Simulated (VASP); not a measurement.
Output of a VASP run:

**OUTCAR**
```
 ion  position               nearest neighbor table
   1  0.000  0.000  0.250-   3 2.48   6 2.48   3 2.48   6 2.48   3 2.48   6 2.48
   2  0.000  0.000  0.750-   4 2.48   5 2.48   4 2.48   5 2.48   4 2.48   5 2.48
   3  0.333  0.667  0.369-   1 2.48   1 2.48   1 2.48
   4  0.667  0.333  0.631-   2 2.48   2 2.48   2 2.48
   5  0.667  0.333  0.869-   2 2.48   2 2.48   2 2.48
   6  0.333  0.667  0.131-   1 2.48   1 2.48   1 2.48
  LATTYP: Found a hexagonal cell.
 ALAT       =     3.2535320000
 C/A-ratio  =     4.1782001837
 Subroutine PRICEL returns:
 Original cell was already a primitive cell.
 Subroutine GETGRP returns: Found 24 space group operations
The static configuration has the point symmetry D_3d.
 The point group associated with its full space group is D_6h.
The dynamic configuration has the point symmetry D_3d.
 Subroutine INISYM returns: Found 24 space group operations
 Subroutine IBZKPT returns following result:
 Found     12 irreducible k-points:

 Following reciprocal coordinates:
            Coordinates               Weight
  0.125000  0.125000  0.125000     12.000000
  0.375000  0.125000  0.125000     24.000000
 -0.375000  0.125000  0.125000     24.000000
 -0.125000  0.125000  0.125000     12.000000
  0.375000  0.375000  0.125000     12.000000
 -0.375000  0.375000  0.125000     12.000000
  0.125000  0.125000  0.375000     12.000000
  0.375000  0.125000  0.375000     24.000000
 -0.375000  0.125000  0.375000     24.000000
 -0.125000  0.125000  0.375000     12.000000
  0.375000  0.375000  0.375000     12.000000
 -0.375000  0.375000  0.375000     12.000000
   k-points           NKPTS =     12   k-points in BZ     NKDIM =     12   number of bands    NBANDS=     31
   number of dos      NEDOS =    301   number of ions     NIONS =      6
   total plane-waves  NPLWV =  25920
   dimension x,y,z NGX =    18 NGY =   18 NGZ =   80
   dimension x,y,z NGXF=    36 NGYF=   36 NGZF=  160
   ions per type =               2   4
   PREC   = accura    normal or accurate (medium, high low for compatibility)
   ISTART =      0    job   : 0-new  1-cont  2-samecut
   ICHARG =      2    charge: 1-file 2-atom 10-const
   ISPIN  =      1    spin polarized calculation?
   LNONCOLLINEAR =      F non collinear calculations
   LSORBIT =      F    spin-orbit coupling
   INIWAV =      1    electr: 0-lowe 1-rand  2-diag
   ENCUT  =  300.0 eV  22.05 Ry    4.70 a.u.   4.59  4.59 19.20*2*pi/ulx,y,z
   NELM   =    100;   NELMIN=  2; NELMDL= -5     # of ELM steps
   EDIFF  = 0.1E-05   stopping-criterion for ELM
   LREAL  =      F    real-space projection
   NLSPLINE    = F    spline interpolate recip. space projectors
   LMAXMIX     =    4 max onsite mixed and CHGCAR
   VOSKOWN=      0    Vosko Wilk Nusair interpolation
   EDIFFG = 0.1E-04   stopping-criterion for IOM
   NSW    =      0    number of steps for IOM
   NBLOCK =      1;   KBLOCK =      1    inner block; outer block
   IBRION =     -1    ionic relax: 0-MD 1-quasi-New 2-CG
   NFREE  =      0    steps in history (QN), initial steepest desc. (CG)
   ISIF   =      2    stress and relaxation
   ISYM   =      2    0-nonsym 1-usesym 2-fastsym
   TEIN   =    0.0    initial temperature
   TEBEG  =    0.0;   TEEND  =   0.0 temperature during run
   SMASS  =  -3.00    Nose mass-parameter (am)
   PSTRESS=    0.0 pullay stress
   NELECT =      52.0000    total number of electrons
   EFERMI =   0.00;   METHOD = LEGACY
   ISMEAR =     0;   SIGMA  =   0.01  broadening in eV -4-tet -1-fermi 0-gaus
   IALGO  =     38    algorithm
   LDIAG  =      T    sub-space diagonalisation (order eigenvalues)
   IMIX   =      4    mixing-type and parameters
     AMIX     =   0.40;   BMIX     =  1.00
     AMIX_MAG =   1.60;   BMIX_MAG =  1.00
     AMIN     =   0.10
   GGA     = CA    functional components
   VOSKOWN =     0    Vosko Wilk Nusair interpolation
   LHFCALC =     F    Hartree Fock is set to
   LHFONE  =     F    Hartree Fock one center treatment
   AEXX    =    0.0000 exact exchange contribution
   IVDW    =     0    specifies the selected vdW correction
...
```

File OSZICAR:
```
       N       E                     dE             d eps       ncg     rms          rms(c)
DAV:   1     0.320474249076E+03    0.32047E+03   -0.22396E+04   920   0.102E+03
DAV:   2    -0.276339932764E+02   -0.34811E+03   -0.33842E+03   950   0.317E+02
DAV:   3    -0.466996259088E+02   -0.19066E+02   -0.18963E+02   947   0.631E+01
DAV:   4    -0.470484396902E+02   -0.34881E+00   -0.34809E+00   908   0.854E+00
DAV:   5    -0.470555929557E+02   -0.71533E-02   -0.71500E-02   941   0.109E+00    0.292E+01
DAV:   6    -0.456841333323E+02    0.13715E+01   -0.13426E+01   842   0.206E+01    0.792E+00
DAV:   7    -0.453842122046E+02    0.29992E+00   -0.77007E+00   811   0.139E+01    0.767E+00
DAV:   8    -0.450800107055E+02    0.30420E+00   -0.12540E+00   908   0.625E+00    0.167E+00
DAV:   9    -0.450814406109E+02   -0.14299E-02   -0.11169E-01  1018   0.154E+00    0.781E-01
DAV:  10    -0.450774940622E+02    0.39465E-02   -0.23623E-02   912   0.921E-01    0.967E-02
DAV:  11    -0.450775746530E+02   -0.80591E-04   -0.82772E-04   922   0.152E-01    0.378E-02
DAV:  12    -0.450775711709E+02    0.34821E-05   -0.64456E-05   905   0.418E-02    0.201E-02
DAV:  13    -0.450775704521E+02    0.71880E-06   -0.46186E-05   914   0.368E-02    0.185E-02
DAV:  14    -0.450775696336E+02    0.81847E-06   -0.58973E-06   783   0.154E-02
   1 F= -.45077570E+02 E0= -.45077570E+02  d E =-.662877E-61
```

### OUTCAR
```
------------------------ aborting loop because EDIFF is reached ----------------------------------------
  FORCE on cell =-STRESS in cart. coord.  units (eV):
  Direction    XX          YY          ZZ          XY          YZ          ZX
  --------------------------------------------------------------------------------------
  Total        1.6642933      1.6642941      4.2593998      0.0000000      0.0000000      0.0000000
  in kB       21.3971157     21.3971253     54.7613023      0.0000000      0.0000000      0.0000000
  external PRESSURE =      32.5185144 kB  Pullay stress =       0.0000000 kB
  volume of cell :      124.62
      direct lattice vectors                 reciprocal lattice vectors
     3.253532000  0.000000000  0.000000000     0.307358280  0.177453346  0.000000000
    -1.626766000  2.817642000  0.000000000     0.000000000  0.354906691  0.000000000
     0.000000000  0.000000000 13.593908000     0.000000000  0.000000000  0.073562363
  FREE ENERGIE OF THE ION-ELECTRON SYSTEM (eV)
  ---------------------------------------------------
  free  energy   TOTEN  =       -45.0775696336 eV

  energy  without entropy=      -45.0775696336  energy(sigma->0) =      -45.07756963
```
(Selected blocks of OUTCAR.)

File POSCAR:
```
MoSe2
1
    3.2535320000     0.0000000000     0.0000000000
   -1.6267660000     2.8176420000     0.0000000000
    0.0000000000     0.0000000000    13.5939080000
Mo Se
2 4
Direct
  0.0000000000   0.0000000000   0.2500000000
  0.0000000000   0.0000000000   0.7500000000
  0.3333330000   0.6666670000   0.3689500000
  0.6666670000   0.3333330000   0.6310500000
  0.6666670000   0.3333330000   0.8689500000
  0.3333330000   0.6666670000   0.1310500000
```

**Question.** Write an INCAR and KPOINTS that could have produced this output.

**Answer.** Several could match; the one computed here: the input of the run itself, LDA (Ceperley-Alder, Perdew-Zunger), plane waves, VASP's LDA PAW potentials (set 64).

KPOINTS:
```
Automatic mesh
0
Gamma
4 4 4
0.5 0.5 0.5
```

INCAR:
```
LREAL = .False.   # projection in real space or not
ALGO = Normal   # blocked Davidson
ISIF = 2   # forces and stress, cell fixed
NELM = 100   # most electronic steps
ISMEAR = 0
LMAXMIX = 4
EDIFF = 1E-6   # SCF stop (eV)
SIGMA = 0.01   # width (eV)
SYSTEM = MoSe2
LCHARG = .False.
ENCUT = 300   # plane-wave cut-off (eV)
LWAVE = .False.
LASPH = .True.   # aspherical one-centre terms
PREC = Accurate
```

POTCAR, in this order: Mo_sv Se (LDA.64 set). Program: vasp_std.

At this cut-off the stress carries a Pulay error, which pulls relaxed volumes low.

The structure comes from a computed database's MoSe2 entry; how it stands against other phases isn't given here. The cell was not relaxed at this level. The k-mesh is coarse (spacing up to 0.56 per Å, 2π included), so the numbers may not be converged in it. The run is one of a series of settings (KPOINTS 4×4×4 Γ-centred mesh shifted by (0.5, 0.5, 0.5) against the base run), some of them coarse on purpose.
